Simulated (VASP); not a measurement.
Computed with PBE GGA, VASP's PBE PAW potentials (set 64) (plane waves; VASP).

A VASP calculation is set up with these files.

**POSCAR**
```
Al36CN35
1
    4.6932676572    -8.1289780182     0.0000000000
    4.6932676572     8.1289780182     0.0000000000
    0.0000000000     0.0000000000    10.0192026154
Al N C
36 35 1
Direct
  0.2222220000   0.1111110000   0.2500000000
  0.1111110000   0.2222220000   0.0000000000
  0.2222220000   0.1111110000   0.7500000000
  0.1111110000   0.2222220000   0.5000000000
  0.2222220000   0.4444440000   0.2500000000
  0.1111110000   0.5555560000   0.0000000000
  0.2222220000   0.4444440000   0.7500000000
  0.1111110000   0.5555560000   0.5000000000
  0.2222220000   0.7777780000   0.2500000000
  0.1111110000   0.8888890000   0.0000000000
  0.2222220000   0.7777780000   0.7500000000
  0.1111110000   0.8888890000   0.5000000000
  0.5555560000   0.1111110000   0.2500000000
  0.4444440000   0.2222220000   0.0000000000
  0.5555560000   0.1111110000   0.7500000000
  0.4397360000   0.2203200000   0.5046710000
  0.5571840000   0.4460250000   0.2459610000
  0.4444440000   0.5555560000   0.0000000000
  0.5545470000   0.4373230000   0.7540680000
  0.4407960000   0.5484920000   0.4999970000
  0.5555560000   0.7777780000   0.2500000000
  0.4444440000   0.8888890000   0.0000000000
  0.5555560000   0.7777780000   0.7500000000
  0.4444440000   0.8888890000   0.5000000000
  0.8888890000   0.1111110000   0.2500000000
  0.7777780000   0.2222220000   0.0000000000
  0.8888890000   0.1111110000   0.7500000000
  0.7777780000   0.2222220000   0.5000000000
  0.8888890000   0.4444440000   0.2500000000
  0.7777780000   0.5555560000   0.0000000000
  0.8888890000   0.4444440000   0.7500000000
  0.7835620000   0.5578540000   0.5018050000
  0.8888890000   0.7777780000   0.2500000000
  0.7777780000   0.8888890000   0.0000000000
  0.8888890000   0.7777780000   0.7500000000
  0.7777780000   0.8888890000   0.5000000000
  0.2181450000   0.1084970000   0.4397360000
  0.1111110000   0.2222220000   0.1910000000
  0.2222220000   0.1111110000   0.9410000000
  0.1111110000   0.2222220000   0.6910000000
  0.2180910000   0.4423610000   0.4440060000
  0.1111110000   0.5555560000   0.1910000000
  0.2222220000   0.4444440000   0.9410000000
  0.1111110000   0.5555560000   0.6910000000
  0.2222220000   0.7777780000   0.4410000000
  0.1111110000   0.8888890000   0.1910000000
  0.2222220000   0.7777780000   0.9410000000
  0.1111110000   0.8888890000   0.6910000000
  0.5503230000   0.1083880000   0.4418630000
  0.4419780000   0.2201900000   0.1940990000
  0.5555560000   0.1111110000   0.9410000000
  0.4438190000   0.2175780000   0.6870580000
  0.4459620000   0.5541100000   0.1901380000
  0.5555560000   0.4444440000   0.9410000000
  0.4419650000   0.5537780000   0.6923320000
  0.5532580000   0.7743740000   0.4432600000
  0.4444440000   0.8888890000   0.1910000000
  0.5555560000   0.7777780000   0.9410000000
  0.4444440000   0.8888890000   0.6910000000
  0.8888890000   0.1111110000   0.4410000000
  0.7777780000   0.2222220000   0.1910000000
  0.8888890000   0.1111110000   0.9410000000
  0.7777780000   0.2222220000   0.6910000000
  0.8918290000   0.4506520000   0.4402910000
  0.7795740000   0.5530570000   0.1957860000
  0.8888890000   0.4444440000   0.9410000000
  0.7794750000   0.5604850000   0.6901360000
  0.8907480000   0.7819960000   0.4372180000
  0.7777780000   0.8888890000   0.1910000000
  0.8888890000   0.7777780000   0.9410000000
  0.7777780000   0.8888890000   0.6910000000
  0.5580910000   0.4449320000   0.4450700000
```

File KPOINTS:
```
Automatic mesh
0
Gamma
1 1 1
0 0 0
```

**INCAR**
```
# general
SYSTEM = Al36CN35
PREC   = Normal
ENCUT  = 400
LREAL  = Auto   # projection in real space or not
LASPH  = .TRUE.
ISYM   = 0
NELECT = 286.0

# electronic loop
EDIFF  = 1E-5
NELM   = 100   # most electronic steps
NELMIN = 4
ALGO   = Fast   # Davidson, then RMM-DIIS

# smearing
ISMEAR = 0   # Gaussian
SIGMA  = 0.05

# functional
GGA    = PE   # PBE

# ions
IBRION = 2   # conjugate gradients
NSW    = 60
ISIF   = 2
EDIFFG = -0.03   # ionic stop

# output
LWAVE  = .TRUE.
LCHARG = .FALSE.
```

POTCAR, in this order: Al N C (PBE.64 set). Program: vasp_gam.

The resulting files:

File OSZICAR:
```
...
RMM:  12    -0.534970955872E+03   -0.60892E-05   -0.16599E-05   223   0.742E-03
   2 F= -.53497096E+03 E0= -.53494076E+03  d E =-.352220E+00
       N       E                     dE             d eps       ncg     rms          rms(c)
DAV:   1    -0.535018569535E+03   -0.47620E-01   -0.75093E+00   368   0.691E+00    0.955E-01
RMM:   2    -0.535043807126E+03   -0.25238E-01   -0.16252E-01   360   0.864E-01    0.200E+00
RMM:   3    -0.535018935336E+03    0.24872E-01   -0.22404E-02   360   0.317E-01    0.528E-01
RMM:   4    -0.535016628880E+03    0.23065E-02   -0.52443E-03   360   0.153E-01    0.296E-01
RMM:   5    -0.535015291531E+03    0.13373E-02   -0.35999E-03   361   0.110E-01    0.146E-01
RMM:   6    -0.535015053460E+03    0.23807E-03   -0.16354E-03   360   0.721E-02    0.839E-02
RMM:   7    -0.535015015609E+03    0.37851E-04   -0.20773E-04   350   0.297E-02    0.429E-02
RMM:   8    -0.535015014382E+03    0.12268E-05   -0.77646E-05   306   0.147E-02
   3 F= -.53501501E+03 E0= -.53498410E+03  d E =-.396278E+00
       N       E                     dE             d eps       ncg     rms          rms(c)
DAV:   1    -0.535071654798E+03   -0.56639E-01   -0.11152E+01   368   0.854E+00    0.104E+00
RMM:   2    -0.535078007009E+03   -0.63522E-02   -0.21255E-01   360   0.102E+00    0.920E-01
RMM:   3    -0.535067671266E+03    0.10336E-01   -0.25541E-02   360   0.358E-01    0.350E-01
RMM:   4    -0.535066234201E+03    0.14371E-02   -0.63965E-03   360   0.169E-01    0.265E-01
RMM:   5    -0.535065559191E+03    0.67501E-03   -0.32832E-03   360   0.106E-01    0.265E-01
RMM:   6    -0.535065150486E+03    0.40870E-03   -0.13286E-03   360   0.670E-02    0.117E-01
RMM:   7    -0.535065067417E+03    0.83069E-04   -0.25936E-04   360   0.319E-02    0.537E-02
RMM:   8    -0.535065065583E+03    0.18335E-05   -0.88425E-05   318   0.163E-02
   4 F= -.53506507E+03 E0= -.53503370E+03  d E =-.500512E-01
       N       E                     dE             d eps       ncg     rms          rms(c)
DAV:   1    -0.535065235681E+03   -0.16826E-03   -0.29909E-02   432   0.441E-01    0.534E-02
RMM:   2    -0.535065256469E+03   -0.20789E-04   -0.57905E-04   360   0.531E-02    0.520E-02
RMM:   3    -0.535065231747E+03    0.24722E-04   -0.68670E-05   324   0.185E-02    0.244E-02
RMM:   4    -0.535065226550E+03    0.51971E-05   -0.14903E-05   220   0.829E-03
   5 F= -.53506523E+03 E0= -.53503374E+03  d E =-.502122E-01
       N       E                     dE             d eps       ncg     rms          rms(c)
DAV:   1    -0.535084884052E+03   -0.19652E-01   -0.19834E+00   368   0.351E+00    0.811E-01
RMM:   2    -0.535091890450E+03   -0.70064E-02   -0.50998E-02   360   0.462E-01    0.848E-01
RMM:   3    -0.535081414094E+03    0.10476E-01   -0.85050E-03   360   0.192E-01    0.167E-01
RMM:   4    -0.535081239317E+03    0.17478E-03   -0.22391E-03   360   0.930E-02    0.124E-01
RMM:   5    -0.535081149503E+03    0.89814E-04   -0.57229E-04   362   0.465E-02    0.881E-02
RMM:   6    -0.535081117520E+03    0.31983E-04   -0.18366E-04   353   0.255E-02    0.793E-02
RMM:   7    -0.535081081583E+03    0.35937E-04   -0.10536E-04   347   0.195E-02    0.428E-02
RMM:   8    -0.535081074118E+03    0.74647E-05   -0.26000E-05   228   0.976E-03
   6 F= -.53508107E+03 E0= -.53504939E+03  d E =-.158476E-01
       N       E                     dE             d eps       ncg     rms          rms(c)
DAV:   1    -0.535083591607E+03   -0.25100E-02   -0.37937E-01   384   0.154E+00    0.364E-01
RMM:   2    -0.535085248168E+03   -0.16566E-02   -0.99838E-03   360   0.205E-01    0.475E-01
RMM:   3    -0.535082881714E+03    0.23665E-02   -0.18548E-03   360   0.880E-02    0.652E-02
RMM:   4    -0.535082869694E+03    0.12020E-04   -0.37969E-04   360   0.400E-02    0.616E-02
RMM:   5    -0.535082851792E+03    0.17902E-04   -0.12629E-04   347   0.213E-02    0.415E-02
RMM:   6    -0.535082836187E+03    0.15606E-04   -0.52393E-05   294   0.133E-02    0.209E-02
RMM:   7    -0.535082834617E+03    0.15698E-05   -0.13162E-05   221   0.703E-03
   7 F= -.53508283E+03 E0= -.53505098E+03  d E =-.176081E-01
       N       E                     dE             d eps       ncg     rms          rms(c)
DAV:   1    -0.535088205713E+03   -0.53695E-02   -0.10933E+00   368   0.267E+00    0.506E-01
RMM:   2    -0.535091908170E+03   -0.37025E-02   -0.22148E-02   360   0.319E-01    0.790E-01
RMM:   3    -0.535087927366E+03    0.39808E-02   -0.37638E-03   360   0.131E-01    0.208E-01
RMM:   4    -0.535087669977E+03    0.25739E-03   -0.83277E-04   363   0.588E-02    0.971E-02
RMM:   5    -0.535087506413E+03    0.16356E-03   -0.34387E-04   360   0.374E-02    0.441E-02
RMM:   6    -0.535087485055E+03    0.21358E-04   -0.19451E-04   358   0.259E-02    0.335E-02
RMM:   7    -0.535087481519E+03    0.35360E-05   -0.32475E-05   255   0.111E-02
   8 F= -.53508748E+03 E0= -.53505551E+03  d E =-.464690E-02
       N       E                     dE             d eps       ncg     rms          rms(c)
DAV:   1    -0.535087751222E+03   -0.26617E-03   -0.80889E-02   392   0.731E-01    0.140E-01
RMM:   2    -0.535088048707E+03   -0.29749E-03   -0.16883E-03   360   0.882E-02    0.223E-01
RMM:   3    -0.535087722390E+03    0.32632E-03   -0.28990E-04   360   0.364E-02    0.455E-02
RMM:   4    -0.535087715796E+03    0.65943E-05   -0.64972E-05   312   0.164E-02
   9 F= -.53508772E+03 E0= -.53505554E+03  d E =-.488118E-02
       N       E                     dE             d eps       ncg     rms          rms(c)
DAV:   1    -0.535090092059E+03   -0.23697E-02   -0.55659E-01   368   0.191E+00    0.382E-01
RMM:   2    -0.535092132641E+03   -0.20406E-02   -0.11517E-02   360   0.230E-01    0.539E-01
RMM:   3    -0.535089793528E+03    0.23391E-02   -0.19957E-03   360   0.956E-02    0.805E-02
RMM:   4    -0.535089763477E+03    0.30051E-04   -0.45822E-04   361   0.437E-02    0.633E-02
RMM:   5    -0.535089730499E+03    0.32978E-04   -0.14261E-04   356   0.236E-02    0.481E-02
RMM:   6    -0.535089708119E+03    0.22379E-04   -0.79656E-05   331   0.160E-02    0.247E-02
RMM:   7    -0.535089704615E+03    0.35047E-05   -0.17087E-05   221   0.813E-03
  10 F= -.53508970E+03 E0= -.53505746E+03  d E =-.198882E-02
       N       E                     dE             d eps       ncg     rms          rms(c)
DAV:   1    -0.535089831787E+03   -0.12367E-03   -0.54119E-02   384   0.601E-01    0.117E-01
RMM:   2    -0.535090025402E+03   -0.19361E-03   -0.11053E-03   360   0.717E-02    0.174E-01
RMM:   3    -0.535089808974E+03    0.21643E-03   -0.20015E-04   360   0.300E-02    0.264E-02
RMM:   4    -0.535089804491E+03    0.44831E-05   -0.44225E-05   274   0.138E-02
  11 F= -.53508980E+03 E0= -.53505745E+03  d E =-.208869E-02
       N       E                     dE             d eps       ncg     rms          rms(c)
DAV:   1    -0.535090794032E+03   -0.98506E-03   -0.28255E-01   368   0.136E+00    0.204E-01
RMM:   2    -0.535091328923E+03   -0.53489E-03   -0.49307E-03   360   0.156E-01    0.264E-01
RMM:   3    -0.535090844677E+03    0.48425E-03   -0.76692E-04   360   0.612E-02    0.614E-02
RMM:   4    -0.535090813167E+03    0.31510E-04   -0.17605E-04   366   0.273E-02    0.378E-02
RMM:   5    -0.535090803600E+03    0.95679E-05   -0.62793E-05   304   0.154E-02
  12 F= -.53509080E+03 E0= -.53505803E+03  d E =-.999109E-03
       N       E                     dE             d eps       ncg     rms          rms(c)
DAV:   1    -0.535090811720E+03    0.14470E-05   -0.14985E-02   392   0.313E-01    0.477E-02
RMM:   2    -0.535090841469E+03   -0.29748E-04   -0.25354E-04   360   0.357E-02    0.670E-02
RMM:   3    -0.535090811681E+03    0.29788E-04   -0.43521E-05   280   0.145E-02    0.180E-02
RMM:   4    -0.535090810236E+03    0.14452E-05   -0.10465E-05   218   0.679E-03
  13 F= -.53509081E+03 E0= -.53505820E+03  d E =-.100574E-02
```

**OUTCAR**
```
------------------------ aborting loop because EDIFF is reached ----------------------------------------
  FORCE on cell =-STRESS in cart. coord.  units (eV):
  Direction    XX          YY          ZZ          XY          YZ          ZX
  --------------------------------------------------------------------------------------
  Total      -12.8393283    -12.8449171    -31.6879313     -0.0777358      0.1168287     -0.2652573
  in kB      -26.9078167    -26.9195292    -66.4094744     -0.1629136      0.2448419     -0.5559087
  external PRESSURE =     -40.0789401 kB  Pullay stress =       0.0000000 kB
  volume of cell :      764.49
      direct lattice vectors                 reciprocal lattice vectors
     4.693267657 -8.128978018  0.000000000     0.106535582 -0.061508347  0.000000000
     4.693267657  8.128978018  0.000000000     0.106535582  0.061508347  0.000000000
     0.000000000  0.000000000 10.019202615     0.000000000  0.000000000  0.099808342
  FREE ENERGIE OF THE ION-ELECTRON SYSTEM (eV)
  ---------------------------------------------------
  free  energy   TOTEN  =      -535.0908102355 eV

  energy  without entropy=     -535.0255825559  energy(sigma->0) =     -535.05819640

 reached required accuracy - stopping structural energy minimisation
```
(Selected blocks of OUTCAR.)

CONTCAR:
```
Al36CN35
   1.00000000000000
     4.6932676571999998   -8.1289780181999998    0.0000000000000000
     4.6932676571999998    8.1289780181999998    0.0000000000000000
     0.0000000000000000    0.0000000000000000   10.0192026153999993
  Al              N               C
    36    35     1
Direct
     0.2214762087572725    0.1106040318839436    0.2494202116176260
     0.1101917960136333    0.2215841793026374    0.0002509578553456
     0.2203610745824363    0.1101427449279307    0.7505238930751537
     0.1102963913608273    0.2216865890008106    0.4997989685015446
     0.2214056658676404    0.4437911506023620    0.2494034578843375
     0.1115578786184116    0.5560450796618482    0.0000138439177360
     0.2205966559132829    0.4431424559713247    0.7504850635596133
     0.1114484958258006    0.5561143674303649    0.5006458744477170
     0.2223548487990284    0.7776739529451848    0.2494355672150995
     0.1114331780225474    0.8885415565910906    0.9999552539394879
     0.2221856405262844    0.7774589924855706    0.7508795457048555
     0.1112705772708979    0.8882189955603533    0.5006918128503164
     0.5556365937846833    0.1103623959942867    0.2494874821264282
     0.4442949658587519    0.2218116683483495    0.9975784263302003
     0.5560204214225090    0.1100669899080326    0.7505069517035702
     0.4392584893529765    0.2130153964583963    0.5016839712949861
     0.5563025419953839    0.4444904906207770    0.2425257780362299
     0.4444002113934891    0.5552059688620783    0.9976671694840094
     0.5554187165767325    0.4439889599528111    0.7472082697082622
     0.4395234389303005    0.5590610690704640    0.5015355375295395
     0.5556887733515404    0.7780277136737425    0.2494233181525718
     0.4438846932875757    0.8883068743738880    0.0000590968152766
     0.5560796200960726    0.7787767887393251    0.7504710182286412
     0.4433864441378931    0.8880739973219847    0.5007213303185112
     0.8884460304454453    0.1108899181484365    0.2500465557204274
     0.7779979432257267    0.2218672995848295    0.0000859526029125
     0.8883246528235321    0.1106239987594651    0.7499647096180238
     0.7772290486756827    0.2219939035845390    0.4997786696096504
     0.8896907252459304    0.4443752192904966    0.2492119031518275
     0.7782043888873352    0.5557240224156478    0.9975086138194154
     0.8894829907702706    0.4433975885097116    0.7502070401297223
     0.7864884831888705    0.5598086846468913    0.5008303358502666
     0.8896122907365684    0.7786866531720233    0.2491556357094948
     0.7779726055684504    0.8893005257838937    0.0001299303870040
     0.8894496800758219    0.7790868534559690    0.7502212622952554
     0.7773768046631054    0.8886206809522660    0.4997598145319314
     0.2193713785976756    0.1083833068670715    0.4411717988631069
     0.1107327815409064    0.2218644962445406    0.1918652254683979
     0.2219237203451107    0.1109241793321969    0.9420938450672668
     0.1105726724963568    0.2217403152455589    0.6915940563287152
     0.2195257191796791    0.4439079705717191    0.4410979388850930
     0.1114858055828047    0.5556213455641871    0.1910717763280969
     0.2219937265502212    0.4440333699159787    0.9421136183396511
     0.1111875913861577    0.5554059128930362    0.6919593219207707
     0.2219836716299427    0.7774919850950170    0.4418311598186734
     0.1113966233390554    0.8888409803688314    0.1911186510786381
     0.2222855637994954    0.7776677129901031    0.9416256588679519
     0.1111733147025128    0.8885791935841719    0.6920612058291891
     0.5549381643033328    0.1084524073712558    0.4412132071611331
     0.4439847134628034    0.2211191152866548    0.1903981264528676
     0.5555394304885518    0.1106739552582670    0.9420417953544851
     0.4431614777223566    0.2200660551911356    0.6938278114448079
     0.4439899690953634    0.5554904664945178    0.1905560030327664
     0.5557426571475194    0.4441826572219223    0.9404693769558246
     0.4434165156316514    0.5558534143832378    0.6936456144848826
     0.5550782397475773    0.7792843620353544    0.4411690737986081
     0.4444396204465886    0.8886023541302572    0.1911713989519278
     0.5555041899429480    0.7775388272534083    0.9420846647171791
     0.4441583224943830    0.8884554966403874    0.6920313595266833
     0.8880890937916727    0.1107270062980682    0.4418455613677720
     0.7775999189006820    0.2222531510287932    0.1917979236400520
     0.8885896995411674    0.1108708726757844    0.9414325737283106
     0.7774019252629795    0.2219635158582312    0.6916047022420969
     0.8910490158382645    0.4442713145672261    0.4410066066011182
     0.7793495687294918    0.5563334209045300    0.1900450600034074
     0.8891577005420545    0.4443398703637308    0.9418352649461752
     0.7792342212208966    0.5561025670881197    0.6932549093202621
     0.8910218087287050    0.7798965238341705    0.4409921612874114
     0.7776302465186919    0.8886951014824043    0.1917446799019536
     0.8890370993346828    0.7779650490066616    0.9418206582980222
     0.7773812031402391    0.8884757774437307    0.6915216681683711
     0.5552066627647742    0.4437701915180138    0.4461073180954059
```

OUTCAR:
```
 val. band max:        6.2395592137   @ k =   0.0000   0.0000   0.0000

 cond. band min:       6.2800497169   @ k =   0.0000   0.0000   0.0000


 Fermi energy:         6.2692045353

 k-point     1 :       0.0000    0.0000    0.0000
  band No.  band energies     occupation
      1      -9.0627      2.00000
      2      -8.2214      2.00000
      3      -8.1920      2.00000
      4      -7.8989      2.00000
      5      -7.8979      2.00000
      6      -7.8712      2.00000
      7      -7.8695      2.00000
      8      -7.8444      2.00000
      9      -7.7481      2.00000
     10      -7.2733      2.00000
     11      -7.2723      2.00000
     12      -7.2637      2.00000
     13      -7.2629      2.00000
     14      -7.2552      2.00000
     15      -7.2424      2.00000
     16      -7.2415      2.00000
     17      -7.2124      2.00000
     18      -7.2110      2.00000
     19      -7.2079      2.00000
     20      -7.2017      2.00000
     21      -7.0328      2.00000
     22      -6.8911      2.00000
     23      -6.6745      2.00000
     24      -6.6633      2.00000
     25      -6.6625      2.00000
     26      -6.6201      2.00000
     27      -6.6037      2.00000
     28      -6.6029      2.00000
     29      -6.6018      2.00000
     30      -6.5348      2.00000
     31      -6.5069      2.00000
     32      -6.5049      2.00000
     33      -6.4808      2.00000
     34      -6.4792      2.00000
     35      -6.4538      2.00000
     36      -3.2168      2.00000
     37       0.1091      2.00000
     38       1.1970      2.00000
     39       1.2226      2.00000
     40       1.2237      2.00000
     41       1.2275      2.00000
     42       1.2467      2.00000
     43       1.2471      2.00000
     44       1.2862      2.00000
     45       1.2905      2.00000
     46       1.2911      2.00000
     47       1.2927      2.00000
     48       1.2933      2.00000
     49       1.3088      2.00000
     50       1.3175      2.00000
     51       1.3186      2.00000
...
```

At this cut-off the stress carries a Pulay error, which pulls relaxed volumes low. The cell is charged, with a uniform compensating background. The supercell is sampled at Γ alone, which is coarse: total energies, pressure and levels can be off, energies of defects by several tenths of an eV.

The cell is a supercell with a defect, built from AlN (wurtzite): C_N, charge +1. The run is not spin-polarised, so no state with unpaired spins was tried. The smearing spreads the holes over levels 142 to 144, which hold 1.64, 1.60 and 0.76 electrons. The 0.04 eV between the printed band edges is thus a spacing between partly filled levels, not the band gap: the next level, which is empty, lies at 10.16 eV.
